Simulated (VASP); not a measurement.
Data:

```
CELL_PARAMETERS angstrom
      5.50644     0.00000     0.00000
      0.00000     3.89364     0.00000
      0.00000     0.00000    31.72887
ATOMIC_POSITIONS crystal
  Tl 0.25000 0.00000 0.28307
  Tl 0.75000 0.00000 0.36984
  Tl 0.25000 0.00000 0.45661
  Tl 0.75000 0.00000 0.54339
  Tl 0.25000 0.00000 0.63016
  Tl 0.75000 0.00000 0.71693
  Cl 0.75000 0.50000 0.28307
  Cl 0.25000 0.50000 0.36984
  Cl 0.75000 0.50000 0.45661
  Cl 0.25000 0.50000 0.54339
  Cl 0.75000 0.50000 0.63016
  Cl 0.25000 0.50000 0.71693
```

Calculation: PBE GGA, VASP's PBE PAW potentials (set 64) (plane waves; VASP 6.6.1). Settings: PREC = Normal, EDIFF = 1E-5, 400 eV cut-off, 4×5×1 Γ-centred mesh, Gaussian smearing of 0.050 eV, potentials Tl_d Cl.

Task: The ions are relaxed. Which structure does the run end with?

Result: 
```
CELL_PARAMETERS angstrom
      5.50644     0.00000     0.00000
      0.00000     3.89364     0.00000
      0.00000     0.00000    31.72887
ATOMIC_POSITIONS crystal
  Tl 0.25000 0.00000 0.28523
  Tl 0.75000 0.00000 0.36732
  Tl 0.25000 0.00000 0.45708
  Tl 0.75000 0.00000 0.54292
  Tl 0.25000 0.00000 0.63268
  Tl 0.75000 0.00000 0.71477
  Cl 0.75000 0.50000 0.28564
  Cl 0.25000 0.50000 0.36619
  Cl 0.75000 0.50000 0.45785
  Cl 0.25000 0.50000 0.54215
  Cl 0.75000 0.50000 0.63381
  Cl 0.25000 0.50000 0.71436
```

Task: How much energy does the relaxation gain?

Result: The energy (σ→0) changes by -3.6 meV/atom, in 8 ionic steps.

The cell is a thin slab with vacuum, built from TlCl (CsCl type): (110) face.
